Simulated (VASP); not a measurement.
Energy against volume of AlB₂ (AlB2 type). Level of theory: r2SCAN meta-GGA, VASP's PBE PAW potentials (set 64) (plane waves; VASP). Numerical set-up: 520 eV cut-off, 12×12×9 Γ-centred mesh, first-order Methfessel-Paxton smearing of 0.10 eV, potentials Al B.

Shape and ions are relaxed at each volume.

```
V (Å³/atom)  E (eV/atom)
-----------  -----------
8.179           -7.18543
8.432           -7.19034
8.685           -7.18582
8.938           -7.17417
```

Question: Fit these four points and predict the energy of the run at 7.926 Å³/atom.

Answer: A cubic in V^(−2/3), the third-order Birch-Murnaghan form, passes through the four points with V0 = 8.43 Å³/atom and B0 = 199 GPa, and gives -7.1682 eV/atom there. The run gave -7.1697 eV/atom, -1.4 meV/atom from the fit; all five points give B0 = 191 GPa.

The compound is AlB2 in the AlB2 type structure. It was relaxed first.
